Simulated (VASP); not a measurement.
Data:

```
Os
1.0
    1.35985    -2.35534     0.00000
    1.35985     2.35534     0.00000
    0.00000     0.00000     4.28714
Os
2
Cartesian
  1.35985   0.78511   1.07179
  1.35985  -0.78511   3.21536
```

Calculation: LDA (Ceperley-Alder, Perdew-Zunger), VASP's LDA PAW potentials (set 64) (plane waves; VASP). Settings: 480 eV cut-off, 18×18×10 Γ-centred mesh, first-order Methfessel-Paxton smearing of 0.10 eV, potentials Os.

Each row applies one change to this cell, which was relaxed at other settings and keeps the small stress of the first row; at a fixed cut-off the stress holds a Pulay part, so it need not integrate to ΔE exactly. Stress is in GPa, positive when the cell is compressed.

```
change                                 ΔE (meV/atom)    σxx    σyy    σzz  largest shear component, with its sign (GPa)  largest force (eV/Å)
-------------------------------------  -------------  -----  -----  -----  --------------------------------------------  --------------------
none                                             0.0  -0.68  -0.68   1.35                                          0.00                 0.000
atom 2 (Os) moved by 0.020 Å along z             1.8  -0.62  -0.62   1.55                                          0.00                 0.364
atom 2 (Os) moved by -0.020 Å along z            1.8  -0.62  -0.62   1.55                                          0.00                 0.364
atom 2 (Os) moved by 0.040 Å along z             7.3  -0.43  -0.43   2.13                                          0.00                 0.730
atom 2 (Os) moved by -0.040 Å along z            7.3  -0.43  -0.43   2.13                                          0.00                 0.730
atom 2 (Os) moved by 0.070 Å along z            22.4   0.11   0.11   3.67                                          0.00                 1.283
atom 2 (Os) moved by -0.070 Å along z           22.4   0.11   0.11   3.67                                          0.00                 1.283
atom 2 (Os) moved by 0.100 Å along z            45.9   0.99   0.99   5.95                                          0.00                 1.843
atom 2 (Os) moved by -0.100 Å along z           45.9   0.99   0.99   5.95                                          0.00                 1.843
atom 2 (Os) moved by 0.140 Å along z            90.3   2.60   2.60  10.35                                          0.00                 2.605
atom 2 (Os) moved by -0.140 Å along z           90.3   2.60   2.60  10.35                                          0.00                 2.605
atom 2 (Os) moved by 0.180 Å along z           150.5   4.43   4.43  16.86                                          0.00                 3.448
atom 2 (Os) moved by -0.180 Å along z          150.5   4.43   4.43  16.86                                          0.00                 3.448
```

Failed runs are left out, and for metals the shear rows, which the mesh's noise covers.

The compound is Os in the hcp structure.
